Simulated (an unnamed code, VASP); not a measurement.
# InTe: VASP beside the unnamed code

Wanted: the spread between two codes on one cell, functional and k mesh. The cell is taken from a series of runs on this material, whose earlier steps may have relaxed, scaled, displaced or heated it; both programs get it as it stands.

Calculated with the unnamed code; plane waves, with VASP 6.6.1 beside it; PBE.

### Step 1. The starting structure

The cell holds 4 atoms: 2 In and 2 Te. Its edges and angles: a = 4.383 Å, b = 4.515 Å, c = 34.500 Å, α = 90.0°, β = 90.0°, γ = 119.0°. Vacuum lies along c.

As a file:

```xyz
4
Lattice="4.3832 0.0000 0.0000 -2.1916 3.9478 0.0000 0.0000 0.0000 34.5000" Properties=species:S:1:pos:R:3
In    0.0000    2.6479   12.4146
In    0.0000    2.6479    9.5854
Te    2.1916    1.3000   13.7502
Te    2.1916    1.3000    8.2498
```

### Step 2. VASP: zone-centre phonons, PBE

Second derivatives magnify differences that forces hide, and they need a tight electronic threshold.

Lines of VASP's logs that name or quote its potential files are left out.

Input file INCAR:

```
SYSTEM = InTe
PREC = Accurate
ENCUT = 500
EDIFF = 1E-08
NELM = 120
ISMEAR = 0
SIGMA = 0.01
LREAL = .FALSE.
ALGO = Normal
GGA = PE
NBANDS = 25
LORBIT = 11
LWAVE = .FALSE.
LCHARG = .FALSE.
ISIF = 2
IBRION = 8
LASPH = .TRUE.
GGA_COMPAT = .FALSE.
EFERMI = MIDGAP
NELMDL = -8
KPAR = 2
```

Input file POSCAR:

```
InTe
1.0
    4.3832393420      0.0000000000      0.0000000000
   -2.1916196710      3.9478364859      0.0000000000
    0.0000000000      0.0000000000     34.5000080000
In Te
2 2
Direct
    0.3353586109      0.6707172217      0.3598442562
    0.3353586109      0.6707172217      0.2778367553
    0.6646413892      0.3292827783      0.3985559758
    0.6646413892      0.3292827783      0.2391250357
```

Input file KPOINTS:

```
Automatic mesh
0
Gamma
9 9 1
0 0 0
```

PAW data sets: In_d and Te (PBE family, release 64).

Started as:

```sh
> mpirun -np 2 vasp_std
```

Numbers of over 12 decimals in the logs are rounded to 6 here.

The log of the run:

```text
[banner, memory and clock lines left out]
running    2 mpi-ranks, on    1 nodes
 distrk:  each k-point on    1 cores,    2 groups
 distr:  one band on    1 cores,    1 groups

 POSCAR found type information on POSCAR InTe
 POSCAR found :  2 types and       4 ions
 LDA part: xc-table for (Slater+PW92), standard interpolation
 POSCAR, INCAR and KPOINTS ok, starting setup
 FFT: planning ... GRIDC
 FFT: planning ... GRID_SOFT
 FFT: planning ... GRID
 WAVECAR not read
 entering main loop
       N       E                     dE             d eps       ncg     rms          rms(c)
DAV:   1     0.270936556316E+03    0.27094E+03   -0.13728E+04  1450   0.107E+03
DAV:   2     0.124982175465E+02   -0.25844E+03   -0.25520E+03  1500   0.271E+02
DAV:   3    -0.120127681005E+02   -0.24511E+02   -0.24416E+02  1634   0.107E+02
DAV:   4    -0.129130136160E+02   -0.90025E+00   -0.89974E+00  1675   0.248E+01
DAV:   5    -0.129356071985E+02   -0.22594E-01   -0.22593E-01  1930   0.360E+00
DAV:   6    -0.129363857284E+02   -0.77853E-03   -0.77853E-03  1915   0.550E-01
DAV:   7    -0.129364133088E+02   -0.27580E-04   -0.27580E-04  1994   0.959E-02
DAV:   8    -0.129364145413E+02   -0.12325E-05   -0.12320E-05  1884   0.180E-02    0.667E+00
DAV:   9    -0.127438211120E+02    0.19259E+00   -0.41950E-01  1618   0.758E+00    0.437E+00
DAV:  10    -0.127359863671E+02    0.78347E-02   -0.31220E-01  1751   0.379E+00    0.918E-01
DAV:  11    -0.127300456098E+02    0.59408E-02   -0.29155E-02  1609   0.180E+00    0.703E-01
DAV:  12    -0.127305365961E+02   -0.49099E-03   -0.43569E-03  1647   0.368E-01    0.218E-01
DAV:  13    -0.127308853333E+02   -0.34874E-03   -0.41523E-04  1610   0.125E-01    0.553E-02
DAV:  14    -0.127310507888E+02   -0.16546E-03   -0.15350E-04  1388   0.593E-02    0.256E-02
[...]
DAV:  23    -0.127313057760E+02   -0.16184E-05   -0.10492E-08  1182   0.320E-04    0.238E-04
DAV:  24    -0.127313064742E+02   -0.69819E-06   -0.25344E-08  1122   0.345E-04    0.206E-04
DAV:  25    -0.127313069183E+02   -0.44417E-06   -0.40194E-10   993   0.214E-04    0.622E-05
DAV:  26    -0.127313071608E+02   -0.24241E-06    0.24409E-09  1012   0.122E-04    0.131E-04
DAV:  27    -0.127313073064E+02   -0.14565E-06    0.28944E-09   971   0.923E-05    0.787E-05
DAV:  28    -0.127313073681E+02   -0.61658E-07    0.36290E-09  1069   0.900E-05    0.370E-05
DAV:  29    -0.127313073888E+02   -0.20734E-07    0.40666E-09  1022   0.468E-05    0.430E-06
DAV:  30    -0.127313073967E+02   -0.79135E-08    0.41251E-09   924   0.339E-05
   1 F= -.12731307E+02 E0= -.12731307E+02  d E =0.000000E+00
 Linear response reoptimize wavefunctions to high precision
DAV:   1    -0.127313073983E+02   -0.15734E-08    0.41659E-09   950   0.191E-05
DAV:   2    -0.127313073983E+02    0.25466E-10    0.41386E-09   730   0.120E-05
DAV:   3    -0.127313073983E+02   -0.16371E-10    0.41600E-09   675   0.832E-06
 Linear response DOF=           6
 Linear response progress:
  Degree of freedom:   1/  6
       N       E                     dE             d eps       ncg     rms          rms(c)
RMM:   1    -0.232345044728E+00   -0.23235E+00   -0.13611E-01  2967   0.408E+00
RMM:   2    -0.234763242166E+00   -0.24182E-02   -0.14682E-02  3384   0.866E-01    0.927E-02
RMM:   3    -0.234767354979E+00   -0.41128E-05   -0.17564E-03  3708   0.281E-01    0.418E-02
RMM:   4    -0.234625646323E+00    0.14171E-03   -0.16833E-04  3861   0.967E-02    0.267E-02
RMM:   5    -0.234587475928E+00    0.38170E-04   -0.24354E-05  3761   0.355E-02    0.564E-03
RMM:   6    -0.234571680626E+00    0.15795E-04   -0.59181E-06  3936   0.139E-02    0.164E-03
RMM:   7    -0.234569376841E+00    0.23038E-05   -0.58284E-07  3970   0.508E-03    0.642E-04
RMM:   8    -0.234567808001E+00    0.15688E-05   -0.47459E-07  4044   0.226E-03    0.238E-04
RMM:   9    -0.234567742187E+00    0.65814E-07    0.41834E-07  4314   0.100E-03    0.170E-04
RMM:  10    -0.234567837480E+00   -0.95293E-07    0.23704E-07  4187   0.517E-04    0.371E-05
RMM:  11    -0.234567989103E+00   -0.15162E-06    0.53463E-08  4135   0.297E-04    0.725E-05
RMM:  12    -0.234567968523E+00    0.20580E-07    0.50885E-08  4421   0.170E-04    0.113E-04
RMM:  13    -0.234568000862E+00   -0.32339E-07    0.29462E-08  4098   0.108E-04    0.957E-05
RMM:  14    -0.234568005192E+00   -0.43303E-08   -0.85343E-09  4048   0.750E-05    0.654E-05
 first order change of Fermi-energy  -0.31571E-03
 force on displaced ion       1 direction 1 :  -3.828   0.016  -0.016
 Linear response progress:
  Degree of freedom:   2/  6
       N       E                     dE             d eps       ncg     rms          rms(c)
RMM:   1    -0.232836447782E+00   -0.23284E+00   -0.14027E-01  1803   0.405E+00
RMM:   2    -0.235151661908E+00   -0.23152E-02   -0.14561E-02  2055   0.866E-01    0.944E-02
RMM:   3    -0.235163508496E+00   -0.11847E-04   -0.17564E-03  2253   0.282E-01    0.429E-02
RMM:   4    -0.235020346814E+00    0.14316E-03   -0.17261E-04  2345   0.991E-02    0.274E-02
RMM:   5    -0.234980267282E+00    0.40080E-04   -0.30172E-05  2289   0.360E-02    0.475E-03
RMM:   6    -0.234966759564E+00    0.13508E-04   -0.89867E-06  2438   0.144E-02    0.192E-03
RMM:   7    -0.234965941385E+00    0.81818E-06   -0.25206E-06  2418   0.518E-03    0.136E-03
RMM:   8    -0.234964143562E+00    0.17978E-05   -0.11989E-06  2291   0.244E-03    0.356E-04
[...]
RMM:   1    -0.246892662439E+00   -0.24689E+00   -0.13339E-01  1796   0.418E+00
RMM:   2    -0.249598582559E+00   -0.27059E-02   -0.21328E-02  1987   0.997E-01    0.120E-01
RMM:   3    -0.249421574143E+00    0.17701E-03   -0.26175E-03  2305   0.360E-01    0.539E-02
RMM:   4    -0.249183780039E+00    0.23779E-03   -0.28902E-04  2295   0.111E-01    0.354E-02
RMM:   5    -0.249037274392E+00    0.14651E-03   -0.52743E-05  2220   0.470E-02    0.105E-02
RMM:   6    -0.249011383376E+00    0.25891E-04   -0.13676E-05  2363   0.205E-02    0.496E-03
RMM:   7    -0.249019919464E+00   -0.85361E-05   -0.30746E-06  2311   0.827E-03    0.399E-03
RMM:   8    -0.249026935342E+00   -0.70159E-05   -0.10874E-06  2461   0.342E-03    0.336E-03
RMM:   9    -0.249028968893E+00   -0.20336E-05    0.58839E-08  2185   0.168E-03    0.833E-04
RMM:  10    -0.249030898746E+00   -0.19299E-05    0.26468E-08  2303   0.982E-04    0.523E-04
RMM:  11    -0.249029982633E+00    0.91611E-06    0.12447E-07  2583   0.503E-04    0.326E-04
RMM:  12    -0.249029178861E+00    0.80377E-06   -0.13560E-07  2265   0.429E-04    0.252E-04
RMM:  13    -0.249029898727E+00   -0.71987E-06   -0.18644E-07  2294   0.188E-04    0.156E-04
RMM:  14    -0.249030315688E+00   -0.41696E-06    0.95874E-09  2255   0.227E-04    0.126E-04
RMM:  15    -0.249030592221E+00   -0.27653E-06    0.17424E-08  2359   0.161E-04    0.981E-05
RMM:  16    -0.249030542112E+00    0.50109E-07   -0.25390E-08  2296   0.755E-05    0.597E-05
RMM:  17    -0.249030387127E+00    0.15499E-06   -0.71269E-09  2405   0.831E-05    0.295E-05
RMM:  18    -0.249030435220E+00   -0.48093E-07    0.29436E-08  2399   0.461E-05    0.231E-05
RMM:  19    -0.249030472323E+00   -0.37103E-07    0.23583E-08  2448   0.464E-05    0.103E-05
RMM:  20    -0.249030474730E+00   -0.24075E-08    0.24895E-09  2451   0.320E-05    0.741E-06
 first order change of Fermi-energy   0.18758E+00
 force on displaced ion       1 direction 3 :   0.000   0.168  -9.055
 Linear response progress:
  Degree of freedom:   4/  6
       N       E                     dE             d eps       ncg     rms          rms(c)
RMM:   1    -0.474568733337E-01   -0.47457E-01    0.58036E-02  3932   0.996E-01
RMM:   2    -0.456966322624E-01    0.17602E-02    0.61007E-04  3403   0.396E-01    0.903E-02
RMM:   3    -0.462756547231E-01   -0.57902E-03   -0.11749E-03  3869   0.144E-01    0.419E-02
RMM:   4    -0.463769341830E-01   -0.10128E-03   -0.99111E-05  3842   0.546E-02    0.275E-02
RMM:   5    -0.464368300972E-01   -0.59896E-04   -0.12514E-05  3779   0.215E-02    0.700E-03
RMM:   6    -0.464411170074E-01   -0.42869E-05   -0.20711E-06  3838   0.741E-03    0.318E-03
RMM:   7    -0.464375878895E-01    0.35291E-05   -0.29593E-07  3644   0.319E-03    0.668E-04
RMM:   8    -0.464392697527E-01   -0.16819E-05   -0.29006E-07  3909   0.111E-03    0.514E-04
RMM:   9    -0.464393603634E-01   -0.90611E-07    0.24322E-07  4331   0.387E-04    0.575E-04
RMM:  10    -0.464395626960E-01   -0.20233E-06    0.45828E-08  3958   0.172E-04    0.836E-04
RMM:  11    -0.464398238144E-01   -0.26112E-06    0.13260E-08  3534   0.325E-04    0.617E-04
RMM:  12    -0.464397600515E-01    0.63763E-07    0.58503E-08  3826   0.895E-05    0.383E-04
RMM:  13    -0.464396668294E-01    0.93222E-07   -0.10875E-09  3263   0.600E-05    0.710E-05
RMM:  14    -0.464396649508E-01    0.18785E-08   -0.50865E-08  3970   0.361E-05    0.280E-05
 first order change of Fermi-energy  -0.13417E-03
 force on displaced ion       3 direction 1 :  -3.932  -0.003   0.000
 Linear response progress:
  Degree of freedom:   5/  6
       N       E                     dE             d eps       ncg     rms          rms(c)
RMM:   1    -0.479691269854E-01   -0.47969E-01    0.60516E-02  2369   0.101E+00
RMM:   2    -0.461778658396E-01    0.17913E-02    0.59406E-04  2076   0.396E-01    0.933E-02
RMM:   3    -0.467673327435E-01   -0.58947E-03   -0.11904E-03  2368   0.146E-01    0.438E-02
RMM:   4    -0.468731814172E-01   -0.10585E-03   -0.10716E-04  2347   0.566E-02    0.274E-02
RMM:   5    -0.469366736213E-01   -0.63492E-04   -0.14381E-05  2295   0.234E-02    0.616E-03
RMM:   6    -0.469343634357E-01    0.23102E-05   -0.18276E-06  2340   0.730E-03    0.340E-03
RMM:   7    -0.469301849031E-01    0.41785E-05   -0.29591E-07  2224   0.325E-03    0.501E-04
RMM:   8    -0.469325123170E-01   -0.23274E-05   -0.22691E-08  2451   0.112E-03    0.649E-04
RMM:   9    -0.469327550421E-01   -0.24273E-06    0.40023E-08  2531   0.400E-04    0.587E-04
RMM:  10    -0.469327545414E-01    0.50074E-09    0.57664E-08  1985   0.245E-04    0.118E-04
 first order change of Fermi-energy   0.10750E-01
 force on displaced ion       3 direction 2 :   0.000  -3.794   0.165
 Linear response progress:
  Degree of freedom:   6/  6
       N       E                     dE             d eps       ncg     rms          rms(c)
RMM:   1    -0.701424801128E-01   -0.70142E-01    0.65369E-02  2393   0.979E-01
RMM:   2    -0.691174653402E-01    0.10250E-02   -0.24675E-04  1975   0.370E-01    0.893E-02
RMM:   3    -0.691852443180E-01   -0.67779E-04   -0.47584E-04  2320   0.162E-01    0.460E-02
RMM:   4    -0.691951355023E-01   -0.98912E-05   -0.65705E-05  2373   0.490E-02    0.353E-02
RMM:   5    -0.691471910688E-01    0.47944E-04   -0.42949E-05  2307   0.287E-02    0.804E-03
RMM:   6    -0.691380183651E-01    0.91727E-05   -0.65323E-06  2323   0.100E-02    0.719E-03
RMM:   7    -0.691357152090E-01    0.23032E-05   -0.14128E-06  2308   0.406E-03    0.431E-03
RMM:   8    -0.691341758498E-01    0.15394E-05   -0.15003E-07  2208   0.222E-03    0.257E-03
RMM:   9    -0.691354041610E-01   -0.12283E-05   -0.13044E-07  2265   0.133E-03    0.848E-04
RMM:  10    -0.691347819436E-01    0.62222E-06   -0.10069E-07  2421   0.534E-04    0.360E-04
RMM:  11    -0.691356650993E-01   -0.88316E-06   -0.22588E-07  2300   0.304E-04    0.262E-04
RMM:  12    -0.691374594119E-01   -0.17943E-05   -0.80495E-08  2064   0.500E-04    0.334E-04
RMM:  13    -0.691375769433E-01   -0.11753E-06   -0.17721E-07  2349   0.160E-04    0.214E-04
RMM:  14    -0.691380786163E-01   -0.50167E-06   -0.12973E-07  2255   0.243E-04    0.842E-05
RMM:  15    -0.691380545223E-01    0.24094E-07    0.32613E-08  2392   0.866E-05    0.594E-05
RMM:  16    -0.691379820438E-01    0.72478E-07    0.59441E-08  2392   0.815E-05    0.292E-05
RMM:  17    -0.691379751818E-01    0.68620E-08   -0.21402E-08  2431   0.479E-05    0.316E-05
 first order change of Fermi-energy  -0.18342E+00
 force on displaced ion       3 direction 3 :  -0.000   0.157  -4.669
 Linear response finished
```

(Part 1 of 2 ends here.)

[Lines on the potential files, build, host, timing and source positions are cut from VASP's logs without a mark.]

[Logs are printed without paths, hosts, clocks, repeated set-up lines and the standing remarks that a program may print on its own settings, such as how far it seeks lower states.]

[Hosts, paths, dates, database ids (printed as entryN), source tags and the programs' standing remarks are cut or masked in the printed files.]

[VASP runs that did not converge can be left out without a line of their own.]
